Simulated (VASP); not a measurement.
ZrAs:

```xyz
2
Lattice="2.9486 0.0000 0.0000 -1.4743 2.5535 0.0000 0.0000 0.0000 5.8101" Properties=species:S:1:pos:R:3 pbc="T T T"
Zr    0.0000    0.0000    2.2580
As    0.0000    0.0000    5.7292
```

The cell was built by a generator and needn't be a form met in nature.

* Program: VASP 6.6.1
* Task: relaxation of cell and atoms
* Functional: PBE
* Potentials or basis: VASP PAW PBE potentials, release 64 (Zr_sv, As)
* Cutoff: 600 eV
* k mesh: 10 × 10 × 5
* Occupations: gaussian, width 0.05 eV
* Spin: no spin polarisation

At the start: pressure 16.2 GPa; volume 21.87 Å³/atom.

Task: How do energy, volume and symmetry change on relaxing?

Result: Over 18 steps the energy falls by 613.8 meV/atom and the volume is 22.58 Å³/atom (+3.2 %); space group P6/mmm (No. 191, to 0.05 Å).

Step by step:
| step | energy change (eV) | largest force (eV/Å) | pressure (GPa) | volume (Å³) |
| --- | --- | --- | --- | --- |
| 1 | 0.0000 | 4.9516 | 16.21 | 43.75 |
| 2 | 0.0580 | 0.1907 | -10.90 | 59.06 |
| 3 | -0.6574 | 0.3623 | -3.44 | 49.46 |
| 4 | -0.6708 | 0.5527 | -2.40 | 48.86 |
| 5 | -0.6747 | 0.7816 | -1.19 | 48.23 |
| 6 | -0.8514 | 1.0264 | -2.14 | 47.70 |
| 7 | -1.1067 | 0.6210 | 2.80 | 45.49 |
| 8 | -1.1142 | 1.3089 | -1.25 | 46.55 |
| 9 | -1.1515 | 1.1910 | 0.08 | 46.10 |
| 10 | -1.2002 | 0.1184 | 0.27 | 45.83 |
| 11 | -1.2028 | 0.1292 | 0.11 | 45.88 |
| 12 | -1.2240 | 0.1008 | -1.19 | 45.93 |
| 13 | -1.2241 | 0.1002 | -1.20 | 45.93 |
| 14 | -1.2272 | 0.0549 | -0.32 | 45.37 |
| 15 | -1.2275 | 0.0371 | 0.02 | 45.15 |
| 16 | -1.2275 | 0.0358 | 0.03 | 45.14 |
| 17 | -1.2275 | 0.0170 | 0.05 | 45.15 |
| 18 | -1.2275 | 0.0029 | 0.04 | 45.16 |

Final structure:
```
Zr As
1.0
     3.11126    0.00000    0.00000
    -1.55563    2.69443    0.00000
     0.00000    0.00000    5.38764
Zr As
1 1
Direct
  0.00000 0.00000 0.43738
  0.00000 0.00000 0.93733
```

The PBE cell relaxation behind this (2 atoms in its input) needed 5 min on one MPI rank of AMD EPYC 7R43 (Zen 3). Launch command: `mpirun -np 1 vasp_std > vasp.out`. The host was shared with other jobs.
